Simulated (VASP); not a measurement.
Level of theory: PBE GGA, VASP's PBE PAW potentials (set 64) (plane waves; VASP).

The input files of a VASP run:

KPOINTS:
```
Automatic mesh
0
Gamma
6 6 6
0 0 0
```

POSCAR:
```
SiC
1.0
  0.0000000000   2.1393330000   2.1393330000
  2.1393330000   0.0000000000   2.1393330000
  2.1393330000   2.1393330000   0.0000000000
Si C
1 1
Cart
  1.0696665000   1.0696665000   1.0696665000
  0.0000000000   0.0000000000   0.0000000000
```

INCAR:
```
SYSTEM=SiC
PREC=Accurate; ENCUT=400; LREAL=F
LASPH=T
EDIFF=1E-6; NELM=100; ALGO=Normal
ISMEAR=0; SIGMA=0.01
GGA=PE
ISIF=2
LWAVE=F; LCHARG=F
```

POTCAR, in this order: Si C (PBE.64 set). Program: vasp_std.

At this cut-off the stress carries a Pulay error, which pulls relaxed volumes low. Gaps are read on the run's mesh, which can miss a band edge.

Task: What does the run give for the energy per atom (σ→0), pressure, band gap (on the k-mesh)?

Result: 
The energy per atom (σ→0) comes out as -7.492 eV/atom and the band gap (on the k-mesh) comes out as 1.30 eV. The pressure comes out as 15.83 GPa.

**OSZICAR**
```
...
DAV:   6    -0.150678961129E+02    0.19218E+01   -0.75632E+00   280   0.159E+01    0.421E+00
DAV:   7    -0.149916455480E+02    0.76251E-01   -0.43357E-01   384   0.453E+00    0.190E+00
DAV:   8    -0.149836368877E+02    0.80087E-02   -0.19604E-02   256   0.127E+00    0.152E-01
DAV:   9    -0.149839256598E+02   -0.28877E-03   -0.64882E-04   384   0.228E-01    0.105E-01
DAV:  10    -0.149840257107E+02   -0.10005E-03   -0.17500E-04   344   0.109E-01    0.209E-02
DAV:  11    -0.149840263280E+02   -0.61728E-06   -0.28547E-05   304   0.339E-02    0.479E-03
DAV:  12    -0.149840265933E+02   -0.26534E-06   -0.97824E-07   176   0.813E-03
   1 F= -.14984027E+02 E0= -.14984027E+02  d E =-.462238E-14
```

The structure is zinc-blende SiC from a computed database's entry, with its cell scaled to a compressed volume, hence the large positive pressure; how it stands against other phases isn't given here. The cell was not relaxed at this level. The k-mesh is coarse (spacing up to 0.42 per Å, 2π included), so the numbers may not be converged in it. The run is one of a series of settings (KPOINTS 6×6×6 Γ-centred mesh against the base run), some of them coarse on purpose.
